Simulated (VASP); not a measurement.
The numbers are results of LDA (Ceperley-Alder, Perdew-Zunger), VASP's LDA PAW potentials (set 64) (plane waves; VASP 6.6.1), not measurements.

VASP input:

**POSCAR**
```
MoSe2
1
    1.5824019732    -2.7408014420     0.0000000000
    1.5824019732     2.7408014420     0.0000000000
    0.0000000000     0.0000000000    11.9047165912
Mo Se
2 4
Direct
  0.3333330000   0.6666670000   0.2500000000
  0.6666670000   0.3333330000   0.7500000000
  0.3333330000   0.6666670000   0.8904218008
  0.6666670000   0.3333330000   0.3904218008
  0.6666670000   0.3333330000   0.1095781992
  0.3333330000   0.6666670000   0.6095781992
```

**INCAR**
```
SYSTEM = MoSe2
PREC = Accurate; ENCUT = 500; LREAL = .FALSE.
LASPH = .TRUE.
EDIFF = 1E-6; NELM = 100; ALGO = Normal
LMAXMIX = 4
ISMEAR = 0; SIGMA = 0.05
IBRION = 2; NSW = 40; ISIF = 3
EDIFFG = -0.02; PSTRESS = 200
LWAVE = .FALSE.; LCHARG = .FALSE.
```

### KPOINTS
```
K-points
0
Gamma
8 8 2
0 0 0
```

POTCAR, in this order: Mo_sv Se (LDA.64 set). Program: vasp_std.

Q: What will the output report for the number of irreducible k-points (NKPTS), largest plane-wave count, number of space-group operations, FFT grid (NGX, NGY, NGZ)?

A: 
```json
{
 "number of irreducible k-points (NKPTS)": "20",
 "largest_plane_wave_count": "2636",
 "number_of_space_group_operations": "24",
 "FFT grid (NGX, NGY, NGZ)": "24 × 24 × 90"
}
```

The compound is MoSe2 in the 2H layered structure. This run relaxes it under an external pressure of 20 GPa. Symmetry was kept, so distortions that lower it aren't found.
